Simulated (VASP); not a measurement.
OSZICAR of a VASP run on Ta:

OSZICAR:
```
       N       E                     dE             d eps       ncg     rms          rms(c)
DAV:   1    -0.780936489968E+02   -0.78094E+02   -0.73080E-04  2878   0.139E-01    0.615E-02
DAV:   2    -0.780955452850E+02   -0.18963E-02   -0.12236E-02  2838   0.576E-01    0.223E-01
DAV:   3    -0.780934656220E+02    0.20797E-02   -0.72129E-03  3074   0.466E-01    0.191E-02
DAV:   4    -0.780934742165E+02   -0.85945E-05   -0.21777E-04  2800   0.654E-02    0.344E-03
DAV:   5    -0.780934750935E+02   -0.87698E-06   -0.11208E-05  2564   0.138E-02    0.193E-03
DAV:   6    -0.780934752024E+02   -0.10890E-06   -0.52967E-07  1562   0.478E-03
   1 F= -.78093475E+02 E0= -.78092176E+02  d E =-.389677E-02
```

**Question.** Which electronic solver shows in the log?

**Answer.** It is blocked Davidson (ALGO = Normal, or the opening steps of other solvers). The INCAR had ALGO = Normal.

**Question.** Can the final energy be trusted as converged?

**Answer.** The run converged. It stopped with EDIFF = 1E-6, NELM = 100 (PBE GGA, plane waves, VASP's PBE PAW potentials (set 64)).

The cell is a thin slab with vacuum, built from Ta (bcc): (211) face.
